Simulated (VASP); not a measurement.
Input:

```
CsBr3Ge
1.0
    5.61612     0.00000     0.00000
    0.00000     5.61612     0.00000
    0.00000     0.00000     5.61612
Cs Ge Br
1 1 3
Cartesian
  0.00000   0.00000   0.00000
  2.80806   2.80806   2.80806
  2.80806   2.80806   0.00000
  0.00000   2.80806   2.80806
  2.80806   0.00000   2.80806
```

These are PBE GGA, VASP's PBE PAW potentials (set 64) (plane waves; VASP 6.6.1) values and carry that method's errors. Run with 400 eV cut-off, Gaussian smearing of 0.050 eV, potentials Cs_sv Ge_d Br.

Unless said otherwise, spin-orbit coupling is left out, though it shifts the bands of the heavy elements here.

Problem. Give the energies of bands 13 to 25 at the high-symmetry points, in eV from the valence-band maximum.

Solution. 
```json
[
 {"band": "13", "Γ": "-6.93", "X": "-7.80", "M": "-7.99", "R": "-8.11"},
 {"band": "14", "Γ": "-4.75", "X": "-4.66", "M": "-4.48", "R": "-3.11"},
 {"band": "15", "Γ": "-4.75", "X": "-4.66", "M": "-3.42", "R": "-3.11"},
 {"band": "16", "Γ": "-4.75", "X": "-3.03", "M": "-2.57", "R": "-3.11"},
 {"band": "17", "Γ": "-2.23", "X": "-2.45", "M": "-2.57", "R": "-2.53"},
 {"band": "18", "Γ": "-2.23", "X": "-2.45", "M": "-2.57", "R": "-2.53"},
 {"band": "19", "Γ": "-2.23", "X": "-2.41", "M": "-2.57", "R": "-1.63"},
 {"band": "20", "Γ": "-2.02", "X": "-2.20", "M": "-2.54", "R": "-1.63"},
 {"band": "21", "Γ": "-2.02", "X": "-2.20", "M": "-1.65", "R": "-1.63"},
 {"band": "22", "Γ": "-2.02", "X": "-1.59", "M": "-0.79", "R": "0.00"},
 {"band": "23", "Γ": "3.31", "X": "1.65", "M": "1.26", "R": "0.76"},
 {"band": "24", "Γ": "4.11", "X": "4.86", "M": "1.26", "R": "0.76"},
 {"band": "25", "Γ": "4.11", "X": "4.94", "M": "4.60", "R": "0.76"}
]
```

The gap is direct, 0.76 eV, from the valence maximum at R to the conduction minimum at R.

The structure comes from a computed database's CsGeBr3 entry (Pm-3m); how it stands against other phases isn't given here. It was relaxed first.
